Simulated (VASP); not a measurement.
RuF2:

```
Ru F
1.0
     0.00000    2.40874    2.40874
     2.40874    0.00000    2.40874
     2.40874    2.40874    0.00000
Ru F
1 2
Direct
  0.00000 0.00000 0.00000
  0.25000 0.25000 0.25000
  0.75000 0.75000 0.75000
```

The cell comes from a database or a generator and needn't be the stable form of this composition.

Base run:

- Program: VASP 6.6.1
- Functional: LDA
- Potentials or basis: VASP PAW LDA potentials, release 64 (Ru_pv, F)
- Cutoff: 520 eV
- k mesh: 7 × 7 × 7
- Occupations: gaussian, width 0.05 eV
- Spin: collinear spin, random start
- Starting moments: [-0.01, 0.0, 0.0] μB
- Hubbard terms: Ru d U = 6 eV

Its results: band gap on the k mesh none (metal or under the smearing width); pressure 45.6 GPa; net moment 0.00 μB per cell.

Q: The run is repeated on the same cell with these changes: hubbard terms from Ru d U = 6 eV to Ru d U = 3 eV; moments at the start from [-0.01, 0.0, 0.0] to [-0.05, 0.0, 0.0]. What comes out?

A: Band gap on the k mesh none (metal or under the smearing width); pressure 44.4 GPa; net moment 0.00 μB per cell.

Caveats: the pressure on the cell as given is tens of GPa.

Run times: of two timed runs behind this (LDA+U single point; inputs of 3 atoms), the shorter took 45 s of wall time and the longer 53 s, on one MPI rank of Intel Xeon Platinum 8259CL (Skylake/Cascade Lake). Launch command: `mpirun -np 1 vasp_std > vasp.out`. The hosts were shared, so the times are rough.
